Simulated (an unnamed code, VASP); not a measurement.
# Cross-check of P (blue phosphorene 6 layers, AA') between VASP and the unnamed code

One calculation is typed for both programs; each brings its own data sets. How far apart do they land? Of the first pair: The structure shown is the start of the unnamed-code relaxation below; VASP solves that cell, so the two are compared at the walk's first step.

Calculated with the unnamed code; plane waves, with VASP 6.6.1 beside it; PBE with D3(BJ).

## 1. Starting point

The cell holds 12 atoms: 12 P. Its edges and angles: a = 3.280 Å, b = 3.280 Å, c = 77.840 Å, α = 90.0°, β = 90.0°, γ = 120.0°. Vacuum lies along c.

## 2. The unnamed code: relaxation, PBE with D3(BJ)

The unnamed code runs on its default PAW (the set named soft_2) files.

The two programs are compared at the cell with which this relaxation starts, whose forces are those of its first step.

The input, input.yaml:

```yaml
crystal:
  lattice:
    - [3.28, 0.0, 0.0]
    - [-1.64, 2.8405633244, 0.0]
    - [0.0, 0.0, 77.8399999985]
  atoms:
    - { symbol: P, position: [0.6666666667, 0.3333333333, 0.3494347379] }
    - { symbol: P, position: [0.3333333333, 0.6666666667, 0.365364851] }
    - { symbol: P, position: [0.3333333333, 0.6666666667, 0.4064748201] }
    - { symbol: P, position: [0.6666666667, 0.3333333333, 0.4224049332] }
    - { symbol: P, position: [0.6666666667, 0.3333333333, 0.4635149024] }
    - { symbol: P, position: [0.3333333333, 0.6666666667, 0.4794450154] }
    - { symbol: P, position: [0.3333333333, 0.6666666667, 0.5205549846] }
    - { symbol: P, position: [0.6666666667, 0.3333333333, 0.5364850976] }
    - { symbol: P, position: [0.6666666667, 0.3333333333, 0.5775950668] }
    - { symbol: P, position: [0.3333333333, 0.6666666667, 0.5935251799] }
    - { symbol: P, position: [0.3333333333, 0.6666666667, 0.634635149] }
    - { symbol: P, position: [0.6666666667, 0.3333333333, 0.6505652621] }
  periodic: [true, true, false]
kpoints:
  mp_grid: { grid: [12, 12, 1] }
hamiltonian:
  xc: pbe
  dispersion: d3bj
scf:
  occupations: { method: fermi_dirac, width: 0.05 }
  convergence: { dr2_threshold: 1.0e-09 }
relax:
  f_tol: 0.004
  max_steps: 90
  cell: {}
output:
  write_potential: true
  write_density: true
  volumetric_format: npy
```

On the command line:

```bash
$ dft run input.yaml --threads 4 --pin off --max-ram 8192MiB --backend cpu --events-out ev --progress --plain --runs-dir out
```

Numbers of over 12 decimals in the logs are rounded to 6 here.

Log:

```text
Warning: relax.cell: scf.convergence.dr2_threshold = 1e-9 eV is looser than the 1.0731210364e-10 eV advised for a relaxation that steers and ends on the stress (1e-10 eV for each atom of the cell: 12, times the square of relax.cell.stress_2d_tol = 0.05 N/m over 33.4 Å (the atoms' height at the walk's start and 5 Å past either face), 1.495e-2 GPa, over a crystal's default 0.05). What an SCF threshold leaves in a stress goes as its square root, and in the free energy as the threshold itself, and one threshold admits the most on a small cell: [figures from the program's tests cut] Set scf.convergence.dr2_threshold to 1.0731210364e-10 eV or tighter. [rest of the remark cut]
Engine: dft, aarch64-unknown-linux-gnu
Pseudopotentials: kind: paw
Pseudopotential: P, paw, valence charge 5, recommended cutoff 420 eV (normal), P.paw
Functional definition: PBE
  parameter kappa = 0.804
  parameter beta = 0.066725
  exchange = pbe_x(kappa = kappa, mu = beta*pi^2/3)
  correlation = pbe_c(beta = beta)
Crystal: 12 atoms, lattice volume = 725.239 Å³
Basis set: ecut = 420 eV, 14421 PW (Γ), exchange–correlation on 48×48×1080 points (8 copies of the dense FFT grid, shifted against one another)
Bands: 42, of which v1, the nominal top of the filled ones, is band 30 counted from 1 (29 counted from 0)
Symmetry: 12 space group operations
Space group: P-6m2 (ITA 187), of the structure as read, at distance tolerance 9.0e-5 Å
k-points: 19 of 144 (time reversal used)
Non-local potential: P, projectors of the file, l = 0: 2, l = 1: 2, l = 2: 2
PAW form: soft (Blöchl's): semilocal exchange-correlation on the pseudo side does not see the compensation charge
PAW one-centre angular grid: P, 110 points (default); XC on 64 Gauss nodes
Initial density: superposition of atomic densities (neutral atoms: chi_scale 0, normalization atom), corrected by the library's trained network
Initial wavefunctions: pseudopotential atomic-orbital guess
Functional: x = pbe(κ = 0.804, μ = 0.219515), c = pbe(β = 0.066725)
SCF iter   1: F=—  HF=-9070.483465 eV  |F-HF|=—  |Δ(HF+E_count)|=         —  Δρ=1.49e-3  dr2=1.41e-1  ethr=1.77e-3  ⟨swp⟩=12.8  Hψ=6350  notcnv=0  defer=5
preconditioner: auto → LDOS  [metal: Δε(μ)=0.083 eV  Ē_g=8.737 eV  σ=0.050 eV  W_gap=0.39  n_scr=44 (ndim 8)  ℏωp=10.7 eV  f_vac=0.645  D(μ)=2.92/eV (n_scr^D=20)  β→1.0]
SCF iter   2: F=—  HF=-9070.482452 eV  |F-HF|=—  |Δ(HF+E_count)|=   1.01e-3  Δρ=8.76e-4  dr2=3.98e-2  ethr=2.35e-4  ⟨swp⟩=3.7  Hψ=1542  notcnv=0  defer=45
SCF iter   3: F=—  HF=-9070.479822 eV  |F-HF|=—  |Δ(HF+E_count)|=   2.63e-3  Δρ=5.54e-4  dr2=2.08e-2  ethr=6.63e-5  ⟨swp⟩=2.8  Hψ=1332  notcnv=0  defer=45
SCF iter   4: F=—  HF=-9070.477844 eV  |F-HF|=—  |Δ(HF+E_count)|=   1.98e-3  Δρ=2.12e-4  dr2=3.65e-3  ethr=3.46e-5  ⟨swp⟩=2.3  Hψ=1064  notcnv=0  defer=45
SCF iter   5: F=—  HF=-9070.477592 eV  |F-HF|=—  |Δ(HF+E_count)|=   2.52e-4  Δρ=3.75e-5  dr2=1.20e-4  ethr=6.08e-6  ⟨swp⟩=2.5  Hψ=1159  notcnv=0  defer=45
SCF iter   6: F=—  HF=-9070.477603 eV  |F-HF|=—  |Δ(HF+E_count)|=   1.05e-5  Δρ=9.34e-6  dr2=6.34e-6  ethr=1.99e-7  ⟨swp⟩=2.8  Hψ=1475  notcnv=0  defer=45
SCF iter   7: F=—  HF=-9070.477597 eV  |F-HF|=—  |Δ(HF+E_count)|=   5.47e-6  Δρ=5.19e-6  dr2=1.07e-6  ethr=1.06e-8  ⟨swp⟩=3.2  Hψ=1699  notcnv=0  defer=45
SCF iter   8: F=—  HF=-9070.477606 eV  |F-HF|=—  |Δ(HF+E_count)|=   8.37e-6  Δρ=2.27e-6  dr2=1.83e-7  ethr=1.78e-9  ⟨swp⟩=2.6  Hψ=1381  notcnv=0  defer=44
SCF iter   9: F=—  HF=-9070.477606 eV  |F-HF|=—  |Δ(HF+E_count)|=   3.00e-9  Δρ=1.10e-6  dr2=1.95e-8  ethr=3.05e-10  ⟨swp⟩=3.2  Hψ=1599  notcnv=0  defer=44
SCF iter  10: F=—  HF=-9070.477606 eV  |F-HF|=—  |Δ(HF+E_count)|=   3.13e-9  Δρ=3.02e-7  dr2=2.37e-9  ethr=3.25e-11  ⟨swp⟩=2.8  Hψ=1475  notcnv=0  defer=44
SCF iter  11: F=-9070.477606 eV  HF=-9070.477606 eV  |F-HF|=5.26e-10  |Δ(HF+E_count)|=  7.24e-10  Δρ=5.07e-8  dr2=6.07e-11  ethr=1.67e-12  ⟨swp⟩=11.5  Hψ=6519  notcnv=0
SCF 1 converged in 11 iterations: F = -9070.477606 eV  dr2 = 6.07e-11
  greatest PAW one-centre occupation: 0.822 electrons in one spin orbital (limit 2), on the P atom at site 2 (counted from 0), in its partial waves of l = 0
relax step   1: F+E_penalty+E_count = -9070.47760578 eV  Δ(F+E_penalty+E_count) = +0.000e0 eV  max|allowed force component| = 4.265e-1 eV/Å  Δτ_max = 0.0000 Å  P = -2.949 N/m  Ω = 725.239 Å³  fix = [c, alpha, beta]  reactions: c +0.000 N/m  (11 SCF iters, accepted)
[...]
iter 1 solved again at ethr=1.75e-7 eV; its pass at ethr=3.10e-3 eV (dr2=1.05e-4 eV) is discarded
SCF iter   1: F=—  HF=-9071.038963 eV  |F-HF|=—  |Δ(HF+E_count)|=         —  Δρ=8.05e-6  dr2=4.37e-8  ethr=1.75e-7  ⟨swp⟩=6.1  Hψ=10148  notcnv=0
eigensolver tolerance schedule: the retry pair's looser diagonalisation over-reported the residual by 2407.37 of it (diagonalisation noise at 0.16 of the residual, at the tolerance the schedule requests for it); recorded, not acted on — ethr = c·dr2/N_el stays at c = 1.0e-1
SCF iter   2: F=—  HF=-9071.038964 eV  |F-HF|=—  |Δ(HF+E_count)|=   7.71e-7  Δρ=4.13e-6  dr2=1.11e-8  ethr=7.28e-11  ⟨swp⟩=4.9  Hψ=2670  notcnv=0
SCF iter   3: F=—  HF=-9071.038964 eV  |F-HF|=—  |Δ(HF+E_count)|=   1.28e-7  Δρ=5.72e-7  dr2=7.25e-9  ethr=1.86e-11  ⟨swp⟩=2.7  Hψ=1574  notcnv=0
SCF iter   4: F=-9071.038964 eV  HF=-9071.038964 eV  |F-HF|=6.55e-11  |Δ(HF+E_count)|=  2.11e-10  Δρ=1.84e-7  dr2=6.61e-10  ethr=1.67e-12  ⟨swp⟩=13.0  Hψ=7311  notcnv=0
SCF 16 converged in 4 iterations: F = -9071.038964 eV  dr2 = 6.61e-10
relax step  16: F+E_penalty+E_count = -9071.03896375 eV  Δ(F+E_penalty+E_count) = +5.036e-4 eV  max|allowed force component| = 4.603e-4 eV/Å  Δτ_max = 0.0000 Å  P = -0.019 N/m  Ω = 711.000 Å³  fix = [c, alpha, beta]  reactions: c +0.000 N/m  stress off target by 1.94e-2 N/m on what of the cell is left free  SCF on the basis re-selected at this cell (its energy is not comparable with the rows above)  (4 SCF iters)
basis re-selected at this cell: Δ(F+E_penalty+E_count) = +5.036e-4 eV, ΔP = -0.019 N/m vs the last step (what re-selecting the basis moved, of the pressure what is left beyond the Pulay correction that the steps carried, after the strain that the cell walked since its last selection, with what the two solves' SCF thresholds leave and, on support functions, any second-order correction that the steps lacked; it is no m [...]
WARN: The output density's exchange-correlation potential varies sharply where the density is thin. Do not read a vacuum level from v_tot or v_xc, or from such a field of the output density. On a cell that repeats whose density bears no net charge and no dipole along the vacuum's axis use v_es (v_loc + v_h of the components); under efield.dipole_correction with no amplitude use v_es + v_field, which holds any externa [...]
SCF converged after 4 iterations
Free energy (F): -9071.038964 eV
Harris-Foulkes:  -9071.038964 eV  (|F-HF|=6.55e-11)
Internal energy: -9071.038958 eV  (E = F + TS)
E sigma→0 (E₀):  -9071.038961 eV
Entropy (-TS):   -0.000006 eV (-0.000 meV/atom)
Fermi energy:    -4.998356 eV
--- Per-component energies (eV) ---
  E_band       = -685.168796
  E_kinetic    = 837.128020
  E_local      = -331743.310879  (includes V_loc(G=0)·N_el)
  E_nonlocal   = 408.505699
  E_hartree    = 165312.906125
  E_xc         = -733.233280
  E_vxc        = -722.732309  (∫ρ·V_xc dr)
  E_paw        = -6832.198829  (= ΣΔE_a)
  E_vpaw       = -90.566063  (= ΣTr[D̂ρ^β])
  E_aug_tail   = 0.000039  (compensation charges beyond the density's cutoff)
  E_ewald      = 163682.449721
  E_disp       = -3.285573  (pairwise vdW)
  E_smearing   = -0.000006  (= −TS)
  E_closure    = -0.000000  (closes the sum)
  Σ components = -9071.038964   (vs F -9071.038964, Δ=0.00e0)
--- Forces (eV/Å), atoms counted from 1 ---
  atom   1  P      0.00000000     0.00000000     0.00017200
  atom   2  P     -0.00000000    -0.00000000    -0.00018735
  atom   3  P     -0.00000000    -0.00000000     0.00032186
  atom   4  P      0.00000000     0.00000000    -0.00023847
  atom   5  P      0.00000000     0.00000000     0.00042685
  atom   6  P      0.00000000    -0.00000000    -0.00046031
  atom   7  P      0.00000000    -0.00000000     0.00046031
  atom   8  P      0.00000000     0.00000000    -0.00042685
  atom   9  P      0.00000000     0.00000000     0.00023847
  atom  10  P     -0.00000000    -0.00000000    -0.00032186
  atom  11  P     -0.00000000    -0.00000000     0.00018735
  atom  12  P      0.00000000     0.00000000    -0.00017200
  max |Σ_I F_I| component: 7.40e-17 eV/Å
--- 2D stress c σ (N/m, compression-positive) ---
       -0.019443      -0.000000       0.000000
       -0.000000      -0.019443       0.000000
        0.000000       0.000000       0.000000
  P = ½ c Tr σ = -0.0194 N/m
--- Band table (eV; the first three rows and the last of 19) ---
  k-point 0: bands = [... 26 lower, -6.1859, -6.1859, -6.0506, -5.7297, -2.2010, -2.2010, -2.1895, -2.1895, ... 8 higher]
  k-point 1: bands = [... 26 lower, -6.4448, -6.3886, -5.9905, -5.6815, -2.5199, -2.5033, -2.4821, -2.4610, ... 8 higher]
  k-point 2: bands = [... 26 lower, -6.6072, -6.2257, -5.8588, -5.5819, -3.2462, -3.2202, -3.1853, -3.1476, ... 8 higher]
  k-point 18: bands = [... 26 lower, -7.7238, -7.7025, -7.6839, -7.6765, -4.3744, -4.2902, -4.1698, -4.0342, ... 8 higher]
  the weakly bound empty levels are not read free of the cell's end (no_gap_told)
--- Relaxed structure (15 steps of the walk, 15 accepted, 1 SCFs on fresh bases) ---
  F+E_penalty+E_count = -9071.03896375 eV   max|allowed force component| = 4.603e-4 eV/Å   (the final SCF, on the basis selected at the relaxed cell)
  cell:  # Å, volume = 711.0004 Å³
    - [3.247642, 0, 0.0]
    - [-1.623821, 2.812541, 0.0]
    - [0.0, 0.0, 77.8399999985]
  atoms:
    - { symbol: P, position: [0.666667, 0.333333, 0.326570] }
    - { symbol: P, position: [0.333333, 0.666667, 0.342589] }
    - { symbol: P, position: [0.333333, 0.666667, 0.392826] }
    - { symbol: P, position: [0.666667, 0.333333, 0.408843] }
    - { symbol: P, position: [0.666667, 0.333333, 0.458942] }
    - { symbol: P, position: [0.333333, 0.666667, 0.474959] }
    - { symbol: P, position: [0.333333, 0.666667, 0.525041] }
    - { symbol: P, position: [0.666667, 0.333333, 0.541058] }
    - { symbol: P, position: [0.666667, 0.333333, 0.591157] }
    - { symbol: P, position: [0.333333, 0.666667, 0.607174] }
    - { symbol: P, position: [0.333333, 0.666667, 0.657411] }
    - { symbol: P, position: [0.666667, 0.333333, 0.673430] }
```

It took 4.8 min on 4 threads of Arm Neoverse V1, shared host; peak memory 1.3 GiB.

[end of part 1 of 2]

[Lines on the potential files, build, host, timing and source positions are cut from VASP's logs without a mark.]

[Logs are printed without paths, hosts, clocks, repeated set-up lines and the standing remarks that a program may print on its own settings, such as how far it seeks lower states.]

[Hosts, paths, dates, database ids (printed as entryN), source tags and the programs' standing remarks are cut or masked in the printed files.]

[VASP runs that did not converge can be left out without a line of their own.]
